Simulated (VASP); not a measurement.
Computed with PBE GGA, VASP's PBE PAW potentials (set 64) (plane waves; VASP).

VASP ran on this input.

### POSCAR
```
Ga35N36
1.0
  4.8683178927  -8.4321738171   0.0000000000
  4.8683178927   8.4321738171   0.0000000000
  0.0000000000   0.0000000000  10.5562839806
Ga N
35 36
Cart
  1.6227710081  -0.9369072650   2.6390709951
  1.6227710081   0.9369072650   0.0000000000
  1.6227710081  -0.9369072650   7.9172129854
  1.6004887171   0.9578274882   5.2702670025
  3.2014691344   1.8993724488   2.5947029336
  3.2455468846   3.7476374921   0.0000000000
  3.2602345997   1.8338797548   7.9022863999
  3.2339164731   3.7420975539   5.3266586715
  4.8683178927   4.6845447571   2.6390709951
  4.8683178927   6.5583592871   0.0000000000
  4.8683178927   4.6845447571   7.9172129854
  4.8683178927   6.5583592871   5.2781419903
  3.2455468846  -3.7476374921   2.6390709951
  3.2455420163  -1.8738145300   0.0000000000
  3.2455468846  -3.7476374921   7.9172129854
  3.2358443270  -1.9192808112   5.2536936366
  4.8932826269  -0.9266621738   2.6806944229
  4.8683178927   0.9369156972   0.0000000000
  4.8189190710  -0.9258105242   7.9540121914
  6.5151043130   1.8714703857   2.6594868484
  6.4910889008   3.7476374921   0.0000000000
  6.4702232903   1.8961344941   7.8764129479
  6.4429461052   3.7681698354   5.3077840357
  4.8683178927  -6.5583592871   2.6390709951
  4.8683178927  -4.6845447571   0.0000000000
  4.8683178927  -6.5583592871   7.9172129854
  4.8683178927  -4.6845447571   5.2781419903
  6.4910889008  -3.7476374921   2.6390709951
  6.4910937691  -1.8738145300   0.0000000000
  6.4910889008  -3.7476374921   7.9172129854
  6.4871650366  -1.8531810007   5.3249274409
  8.1138647773  -0.9369072650   2.6390709951
  8.1138647773   0.9369072650   0.0000000000
  8.1138647773  -0.9369072650   7.9172129854
  8.1563067727   0.9105314253   5.3166935394
  1.6227710081  -0.9369072650   4.6289305255
  1.6227710081   0.9369072650   1.9898595303
  1.6227710081  -0.9369072650   9.9070725158
  1.6227710081   0.9369072650   7.2680015206
  3.2502983628   1.8680384909   4.5817439361
  3.2455468846   3.7476374921   1.9898595303
  3.2455420163   1.8738145300   9.9070725158
  3.2455468846   3.7476374921   7.2680015206
  4.8683178927   4.6845447571   4.6289305255
  4.8683178927   6.5583592871   1.9898595303
  4.8683178927   4.6845447571   9.9070725158
  4.8683178927   6.5583592871   7.2680015206
  3.2455468846  -3.7476374921   4.6289305255
  3.2455420163  -1.8738145300   1.9898595303
  3.2455468846  -3.7476374921   9.9070725158
  3.2455420163  -1.8738145300   7.2680015206
  4.8492389549  -0.9093340566   4.5998057380
  4.8683178927   0.9369156972   1.9898595303
  4.8683178927  -0.9369156972   9.9070725158
  4.8337674406   0.8917951351   7.2601476454
  6.4767711779   1.9166162443   4.5809099897
  6.4910889008   3.7476374921   1.9898595303
  6.4910937691   1.8738145300   9.9070725158
  6.4910889008   3.7476374921   7.2680015206
  4.8683178927  -6.5583592871   4.6289305255
  4.8683178927  -4.6845447571   1.9898595303
  4.8683178927  -6.5583592871   9.9070725158
  4.8683178927  -4.6845447571   7.2680015206
  6.4910889008  -3.7476374921   4.6289305255
  6.4910937691  -1.8738145300   1.9898595303
  6.4910889008  -3.7476374921   9.9070725158
  6.4910937691  -1.8738145300   7.2680015206
  8.1138647773  -0.9369072650   4.6289305255
  8.1138647773   0.9369072650   1.9898595303
  8.1138647773  -0.9369072650   9.9070725158
  8.1138647773   0.9369072650   7.2680015206
```

KPOINTS:
```
kpoints
0
gamma
 1 1 1
```

**INCAR**
```
! general
SYSTEM   =  Ga35N36
PREC     =  Normal
ENCUT    =  400
LREAL    =  Auto
LASPH    =  .TRUE.
ISYM     =  0
NELECT   =  287.0

! electronic loop
EDIFF    =  1E-5
NELM     =  100
NELMIN   =  4
ALGO     =  Fast
LMAXMIX  =  4

! smearing
ISMEAR   =  0
SIGMA    =  0.05

! functional
GGA      =  PE

! spin
ISPIN    =  2
MAGMOM   =  71*0.0423
NUPDOWN  =  3

! ions
IBRION   =  2
NSW      =  60
ISIF     =  2
EDIFFG   =  -0.03

! output
LWAVE    =  .TRUE.
LCHARG   =  .FALSE.
LORBIT   =  10
```

POTCAR, in this order: Ga N (PBE.64 set). Program: vasp_gam.

Output

File OSZICAR:
```
...
  11 F= -.41658809E+03 E0= -.41658770E+03  d E =-.101676E-01  mag=     3.0000
       N       E                     dE             d eps       ncg     rms          rms(c)
DAV:   1    -0.416589316328E+03   -0.12263E-02   -0.12899E+00   728   0.281E+00    0.224E-01
RMM:   2    -0.416591157520E+03   -0.18412E-02   -0.22725E-02   728   0.327E-01    0.103E-01
RMM:   3    -0.416591457443E+03   -0.29992E-03   -0.38114E-03   792   0.123E-01    0.769E-02
RMM:   4    -0.416591375226E+03    0.82217E-04   -0.47374E-04   737   0.497E-02    0.478E-02
RMM:   5    -0.416591357848E+03    0.17377E-04   -0.28585E-04   729   0.351E-02    0.205E-02
RMM:   6    -0.416591358144E+03   -0.29528E-06   -0.64842E-05   607   0.159E-02
  12 F= -.41659136E+03 E0= -.41659111E+03  d E =-.326841E-02  mag=     3.0000
       N       E                     dE             d eps       ncg     rms          rms(c)
DAV:   1    -0.416591374803E+03   -0.16955E-04   -0.96265E-03   880   0.243E-01    0.199E-02
RMM:   2    -0.416591385663E+03   -0.10860E-04   -0.16057E-04   719   0.276E-02    0.998E-03
RMM:   3    -0.416591386341E+03   -0.67732E-06   -0.20380E-05   476   0.989E-03    0.580E-03
RMM:   4    -0.416591385686E+03    0.65494E-06   -0.42307E-06   436   0.441E-03
  13 F= -.41659139E+03 E0= -.41659112E+03  d E =-.329595E-02  mag=     3.0000
       N       E                     dE             d eps       ncg     rms          rms(c)
DAV:   1    -0.416592141144E+03   -0.75480E-03   -0.38678E-01   740   0.152E+00    0.120E-01
RMM:   2    -0.416592620577E+03   -0.47943E-03   -0.62164E-03   729   0.169E-01    0.516E-02
RMM:   3    -0.416592692505E+03   -0.71928E-04   -0.10773E-03   794   0.644E-02    0.399E-02
RMM:   4    -0.416592672766E+03    0.19739E-04   -0.12700E-04   726   0.252E-02    0.270E-02
RMM:   5    -0.416592664258E+03    0.85077E-05   -0.81479E-05   688   0.183E-02
  14 F= -.41659266E+03 E0= -.41659243E+03  d E =-.127857E-02  mag=     3.0000
       N       E                     dE             d eps       ncg     rms          rms(c)
DAV:   1    -0.416592658014E+03    0.14752E-04   -0.45015E-03   880   0.164E-01    0.161E-02
RMM:   2    -0.416592664242E+03   -0.62283E-05   -0.88773E-05   687   0.205E-02    0.746E-03
RMM:   3    -0.416592665780E+03   -0.15379E-05   -0.15614E-05   445   0.826E-03    0.674E-03
RMM:   4    -0.416592665760E+03    0.19536E-07   -0.33203E-06   382   0.360E-03
  15 F= -.41659267E+03 E0= -.41659242E+03  d E =-.128007E-02  mag=     3.0000
       N       E                     dE             d eps       ncg     rms          rms(c)
DAV:   1    -0.416592583427E+03    0.82353E-04   -0.29612E-01   740   0.130E+00    0.105E-01
RMM:   2    -0.416592956040E+03   -0.37261E-03   -0.48309E-03   728   0.148E-01    0.477E-02
RMM:   3    -0.416593006294E+03   -0.50255E-04   -0.83113E-04   799   0.562E-02    0.347E-02
RMM:   4    -0.416592988845E+03    0.17449E-04   -0.10688E-04   723   0.224E-02    0.211E-02
RMM:   5    -0.416592985103E+03    0.37428E-05   -0.58548E-05   643   0.155E-02
  16 F= -.41659299E+03 E0= -.41659266E+03  d E =-.319342E-03  mag=     3.0000
       N       E                     dE             d eps       ncg     rms          rms(c)
DAV:   1    -0.416593101500E+03   -0.11265E-03   -0.43638E-02   756   0.499E-01    0.414E-02
RMM:   2    -0.416593153239E+03   -0.51739E-04   -0.68925E-04   728   0.559E-02    0.182E-02
RMM:   3    -0.416593159582E+03   -0.63433E-05   -0.11130E-04   650   0.209E-02    0.136E-02
RMM:   4    -0.416593157386E+03    0.21961E-05   -0.14950E-05   448   0.826E-03
  17 F= -.41659316E+03 E0= -.41659286E+03  d E =-.491625E-03  mag=     3.0000
       N       E                     dE             d eps       ncg     rms          rms(c)
DAV:   1    -0.416593142366E+03    0.17216E-04   -0.17342E-01   740   0.101E+00    0.815E-02
RMM:   2    -0.416593386104E+03   -0.24374E-03   -0.30824E-03   728   0.118E-01    0.367E-02
RMM:   3    -0.416593411997E+03   -0.25894E-04   -0.50242E-04   796   0.437E-02    0.261E-02
RMM:   4    -0.416593400643E+03    0.11354E-04   -0.66504E-05   647   0.178E-02    0.159E-02
RMM:   5    -0.416593398354E+03    0.22893E-05   -0.32290E-05   522   0.115E-02
  18 F= -.41659340E+03 E0= -.41659305E+03  d E =-.240968E-03  mag=     3.0000
       N       E                     dE             d eps       ncg     rms          rms(c)
DAV:   1    -0.416593446376E+03   -0.45733E-04   -0.22941E-02   752   0.367E-01    0.299E-02
RMM:   2    -0.416593476407E+03   -0.30031E-04   -0.39156E-04   728   0.422E-02    0.135E-02
RMM:   3    -0.416593478539E+03   -0.21319E-05   -0.58901E-05   587   0.154E-02    0.970E-03
RMM:   4    -0.416593477358E+03    0.11805E-05   -0.84095E-06   426   0.634E-03
  19 F= -.41659348E+03 E0= -.41659314E+03  d E =-.319972E-03  mag=     3.0000
       N       E                     dE             d eps       ncg     rms          rms(c)
DAV:   1    -0.416593550815E+03   -0.72276E-04   -0.94009E-02   740   0.757E-01    0.582E-02
RMM:   2    -0.416593688590E+03   -0.13778E-03   -0.16643E-03   728   0.870E-02    0.260E-02
RMM:   3    -0.416593707854E+03   -0.19264E-04   -0.29086E-04   795   0.327E-02    0.198E-02
RMM:   4    -0.416593703255E+03    0.45994E-05   -0.33169E-05   510   0.128E-02
  20 F= -.41659370E+03 E0= -.41659338E+03  d E =-.225896E-03  mag=     3.0000
       N       E                     dE             d eps       ncg     rms          rms(c)
DAV:   1    -0.416593704923E+03    0.29305E-05   -0.34989E-03   784   0.147E-01    0.123E-02
RMM:   2    -0.416593711326E+03   -0.64023E-05   -0.71985E-05   621   0.183E-02    0.895E-03
RMM:   3    -0.416593711772E+03   -0.44656E-06   -0.88611E-06   434   0.639E-03    0.454E-03
RMM:   4    -0.416593711462E+03    0.31010E-06   -0.17390E-06   356   0.273E-03
  21 F= -.41659371E+03 E0= -.41659340E+03  d E =-.234104E-03  mag=     3.0000
       N       E                     dE             d eps       ncg     rms          rms(c)
DAV:   1    -0.416593682007E+03    0.29765E-04   -0.42649E-02   740   0.508E-01    0.406E-02
RMM:   2    -0.416593744399E+03   -0.62392E-04   -0.75452E-04   728   0.593E-02    0.180E-02
RMM:   3    -0.416593753835E+03   -0.94357E-05   -0.12588E-04   674   0.221E-02    0.131E-02
RMM:   4    -0.416593751512E+03    0.23225E-05   -0.15113E-05   449   0.888E-03
  22 F= -.41659375E+03 E0= -.41659343E+03  d E =-.400501E-04  mag=     3.0000
       N       E                     dE             d eps       ncg     rms          rms(c)
DAV:   1    -0.416593786712E+03   -0.32877E-04   -0.68336E-03   740   0.204E-01    0.161E-02
RMM:   2    -0.416593797856E+03   -0.11144E-04   -0.12293E-04   717   0.240E-02    0.742E-03
RMM:   3    -0.416593799000E+03   -0.11432E-05   -0.16830E-05   416   0.867E-03    0.487E-03
RMM:   4    -0.416593798836E+03    0.16343E-06   -0.26331E-06   357   0.350E-03
  23 F= -.41659380E+03 E0= -.41659348E+03  d E =-.873741E-04  mag=     3.0000
       N       E                     dE             d eps       ncg     rms          rms(c)
DAV:   1    -0.416593778232E+03    0.20768E-04   -0.38604E-02   740   0.482E-01    0.382E-02
RMM:   2    -0.416593833696E+03   -0.55464E-04   -0.67050E-04   728   0.557E-02    0.170E-02
RMM:   3    -0.416593841767E+03   -0.80706E-05   -0.10708E-04   655   0.209E-02    0.124E-02
RMM:   4    -0.416593839605E+03    0.21618E-05   -0.14851E-05   454   0.847E-03
  24 F= -.41659384E+03 E0= -.41659349E+03  d E =-.407687E-04  mag=     3.0000
       N       E                     dE             d eps       ncg     rms          rms(c)
DAV:   1    -0.416593850632E+03   -0.88649E-05   -0.44727E-03   752   0.165E-01    0.130E-02
RMM:   2    -0.416593857912E+03   -0.72808E-05   -0.79809E-05   621   0.192E-02    0.597E-03
RMM:   3    -0.416593858629E+03   -0.71652E-06   -0.10278E-05   399   0.698E-03    0.403E-03
RMM:   4    -0.416593858500E+03    0.12926E-06   -0.16220E-06   298   0.281E-03
  25 F= -.41659386E+03 E0= -.41659352E+03  d E =-.596634E-04  mag=     3.0000
```

File OUTCAR:
```
------------------------ aborting loop because EDIFF is reached ----------------------------------------
  FORCE on cell =-STRESS in cart. coord.  units (eV):
  Direction    XX          YY          ZZ          XY          YZ          ZX
  --------------------------------------------------------------------------------------
  Total       13.8337921     14.1570608     10.3131236     -0.0471107     -0.0008395     -0.0173129
  in kB       25.5736246     26.1712304     19.0651955     -0.0870905     -0.0015520     -0.0320052
  external PRESSURE =      23.6033502 kB  Pullay stress =       0.0000000 kB
  volume of cell :      866.68
      direct lattice vectors                 reciprocal lattice vectors
     4.868317893 -8.432173817  0.000000000     0.102704879 -0.059296690  0.000000000
     4.868317893  8.432173817  0.000000000     0.102704879  0.059296690  0.000000000
     0.000000000  0.000000000 10.556283981     0.000000000  0.000000000  0.094730305
  FREE ENERGIE OF THE ION-ELECTRON SYSTEM (eV)
  ---------------------------------------------------
  free  energy   TOTEN  =      -416.5938584996 eV

  energy  without entropy=     -416.5931793815  energy(sigma->0) =     -416.59351894

 total charge

# of ion       s       p       d       tot
------------------------------------------
    1        1.000   1.357   0.361   2.718
    2        1.001   1.370   0.367   2.739
    3        1.001   1.363   0.364   2.727
    4        1.006   1.381   0.367   2.755
    5        1.000   1.370   0.364   2.734
    6        1.001   1.370   0.367   2.738
    7        1.001   1.374   0.375   2.750
    8        1.006   1.381   0.367   2.755
    9        1.000   1.357   0.361   2.717
   10        1.000   1.356   0.361   2.717
   11        1.001   1.362   0.363   2.727
   12        1.002   1.360   0.363   2.724
   13        0.999   1.347   0.357   2.702
   14        1.001   1.370   0.367   2.738
   15        1.000   1.360   0.363   2.723
   16        1.006   1.381   0.367   2.755
   17        1.000   1.369   0.364   2.733
   18        0.992   1.331   0.353   2.676
   19        1.001   1.375   0.375   2.751
   20        1.000   1.370   0.364   2.735
   21        1.001   1.370   0.367   2.738
   22        1.001   1.374   0.375   2.749
   23        1.006   1.381   0.367   2.755
   24        0.999   1.347   0.357   2.702
   25        0.999   1.353   0.360   2.712
   26        1.000   1.360   0.363   2.723
   27        0.998   1.347   0.355   2.700
   28        0.999   1.347   0.356   2.702
   29        1.001   1.370   0.367   2.737
   30        1.000   1.360   0.363   2.723
   31        1.006   1.380   0.367   2.754
   32        1.000   1.356   0.361   2.717
   33        1.001   1.370   0.367   2.738
   34        1.001   1.362   0.364   2.727
   35        1.006   1.381   0.367   2.755
   36        1.240   2.453   0.000   3.692
   37        1.241   2.452   0.000   3.692
   38        1.239   2.453   0.000   3.693
   39        1.239   2.453   0.000   3.692
   40        1.265   2.358   0.000   3.623
   41        1.241   2.451   0.000   3.692
   42        1.243   2.451   0.000   3.694
   43        1.239   2.453   0.000   3.692
   44        1.240   2.452   0.000   3.692
   45        1.240   2.451   0.000   3.691
   46        1.239   2.453   0.000   3.693
   47        1.241   2.450   0.000   3.691
   48        1.250   2.424   0.000   3.674
   49        1.241   2.452   0.000   3.692
   50        1.239   2.454   0.000   3.694
   51        1.239   2.453   0.000   3.692
   52        1.265   2.358   0.000   3.622
   53        1.243   2.437   0.000   3.679
   54        1.243   2.452   0.000   3.694
   55        1.239   2.446   0.000   3.685
   56        1.265   2.359   0.000   3.623
   57        1.241   2.451   0.000   3.692
   58        1.243   2.451   0.000   3.694
   59        1.239   2.453   0.000   3.692
   60        1.250   2.424   0.000   3.674
   61        1.240   2.447   0.000   3.687
   62        1.239   2.454   0.000   3.694
   63        1.240   2.452   0.000   3.691
   64        1.250   2.424   0.000   3.674
   65        1.241   2.452   0.000   3.692
   66        1.239   2.454   0.000   3.694
   67        1.239   2.453   0.000   3.692
   68        1.240   2.452   0.000   3.692
   69        1.241   2.452   0.000   3.692
   70        1.239   2.453   0.000   3.693
   71        1.239   2.453   0.000   3.692
--------------------------------------------------
tot         79.781 135.653  12.746 228.180

 magnetization (x)

# of ion       s       p       d       tot
------------------------------------------
    1        0.009   0.000  -0.000   0.008
    2        0.007  -0.000  -0.000   0.007
    3        0.009  -0.000  -0.000   0.008
    4        0.002  -0.005   0.011   0.008
    5        0.005  -0.009   0.010   0.006
    6        0.007  -0.000  -0.000   0.007
    7        0.006   0.001   0.001   0.008
    8        0.002  -0.005   0.011   0.008
    9        0.009   0.000  -0.000   0.008
   10        0.008  -0.000  -0.000   0.008
...
```
(Selected blocks of OUTCAR.)

File CONTCAR:
```
Ga35N36
   1.00000000000000
     4.8683178927000004   -8.4321738171000007    0.0000000000000000
     4.8683178927000004    8.4321738171000007    0.0000000000000000
     0.0000000000000000    0.0000000000000000   10.5562839805999999
  Ga              N
    35    36
Direct
     0.2220980110163792    0.1112188971297000    0.2502275159339364
     0.1106334692799327    0.2219571866472622    0.9995931469057103
     0.2220483458406525    0.1109763926597795    0.7505136392737058
     0.1129849333399578    0.2225495680913645    0.5022460126812862
     0.2222176531338289    0.4444234735557089    0.2478071306105732
     0.1106905403137711    0.5553209720172361    0.9996030687803181
     0.2272873590251197    0.4466600287944748    0.7486721002757624
     0.1128318921718812    0.5568591119565495    0.5022989809178874
     0.2221267647464772    0.7775154230222920    0.2502085956421123
     0.1110742071666445    0.8888393225536688    0.0005535441656789
     0.2220136602049180    0.7771725755658482    0.7504077440829781
     0.1109752707594551    0.8887966903356388    0.5006065936870869
     0.5546132936059873    0.1106806242394814    0.2509855098404933
     0.4445437140961759    0.2219437095810806    0.9996007791891619
     0.5553348122317423    0.1106609272005619    0.7501817776685804
     0.4423427226607156    0.2226279968982252    0.5024780442099899
     0.5552296551741881    0.4443391963646891    0.2479353389196505
     0.4442044461024743    0.5553523339039274    0.9952181676082152
     0.5525007509909546    0.4466061658958411    0.7488224388175486
     0.5554485961116419    0.7777177276240657    0.2478118876664204
     0.4445130348378565    0.8890770090442380    0.9995464841355592
     0.5525659259006910    0.7719758962096389    0.7487642226341387
     0.4422914588786036    0.8861006478960255    0.5022982407135310
     0.8889779574134309    0.1107301438845293    0.2507853111245676
     0.7777429756108465    0.2221643504284340    0.0007205863609747
     0.8885747797239008    0.1108231532931449    0.7502184573726199
     0.7774044222292290    0.2220098268227096    0.4997843650897207
     0.8888825831164483    0.4450633903001962    0.2508423182935182
     0.7777312243933001    0.5552566029987291    0.9996164590677971
     0.8885026182646542    0.4438892909599063    0.7502691393795051
     0.7766519235278644    0.5571054366221013    0.5025318615066742
     0.8883362152440145    0.7775678224772840    0.2503185222529310
     0.7777900267048801    0.8891154201748800    0.9995421872443193
     0.8883912941505470    0.7773304065223476    0.7504809135109601
     0.7768004766060387    0.8863420524843957    0.5023816740534598
     0.2217062833596445    0.1105097955340292    0.4387459094905070
     0.1103547339704642    0.2206451841384675    0.1873536996484945
     0.2218822552215864    0.1105326410546037    0.9383870986366344
     0.1105311433280057    0.2214137619132190    0.6895116848094645
     0.1979996513733754    0.4322866940532197    0.4306951040028859
     0.1103101252607133    0.5563583381006904    0.1873475218808991
     0.2192853725627626    0.4428967739058600    0.9398106508659141
     0.1104631348290507    0.5551876406130363    0.6895550430334246
     0.2216212857018939    0.7776550222597524    0.4387392588112337
     0.1108222379585360    0.8887374737311111    0.1890467073173135
     0.2218342833734730    0.7778881030355662    0.9383503429989803
     0.1108537025389472    0.8885117792613912    0.6887095977854203
     0.5544739302931376    0.1105100689830957    0.4394787755817067
     0.4432328872110584    0.2206193385263099    0.1873456256414947
     0.5559512151748101    0.1112038103276183    0.9383690733847494
     0.4440181377672653    0.2213849944296603    0.6896599817351386
     0.5669230924267271    0.4324170803976850    0.4308780561087512
     0.4442657442241016    0.5555204094333364    0.1863076227348801
     0.5567002185619115    0.4429257181159346    0.9399100818136404
     0.4441722080436051    0.5551150260231168    0.7017648616565616
     0.5671913576350485    0.8013917739264597    0.4306693508553022
     0.4432844204145526    0.8893539621500626    0.1873421677084699
     0.5567545465554223    0.7802891180571868    0.9398799572464223
     0.4439915757601987    0.8886702589362038    0.6895307156646832
     0.8888037910123339    0.1105686994057794    0.4393540104049790
     0.7775047679396617    0.2221731270263506    0.1894787065298688
     0.8885542831861752    0.1112584027183624    0.9383962353540616
     0.7774758099251982    0.2218317761456124    0.6881946856649191
     0.8886821643751923    0.4449222929596744    0.4394055026647407
     0.7789221766420826    0.5564460941419643    0.1873561125252102
     0.8884882819567973    0.4438350443879782    0.9384461713216480
     0.7778292521765960    0.5552844085358585    0.6897269768397242
     0.8890386606162098    0.7778429558287535    0.4388643412745538
     0.7791108571207911    0.8894112352245641    0.1873242900548102
     0.8892814879158507    0.7779475100607964    0.9383803976107224
     0.7778739090116036    0.8888119125007315    0.6895959207243585
```

At this cut-off the stress carries a Pulay error, which pulls relaxed volumes low. The cell is charged, with a uniform compensating background. The supercell is sampled at Γ alone, which is coarse: total energies, pressure and levels can be off, energies of defects by several tenths of an eV.

The cell is a supercell with a defect, built from GaN (wurtzite): vac_Ga, charge -2. NUPDOWN holds the moment at 3 μB, which is an excited high-spin state: the highest filled spin-up level (4.11 eV) lies above the lowest empty spin-down level (3.30 eV). With a single hole at the vacancy, the ground state is expected at 1 μB, so the energy and the relaxed geometry here aren't those of the ground state.
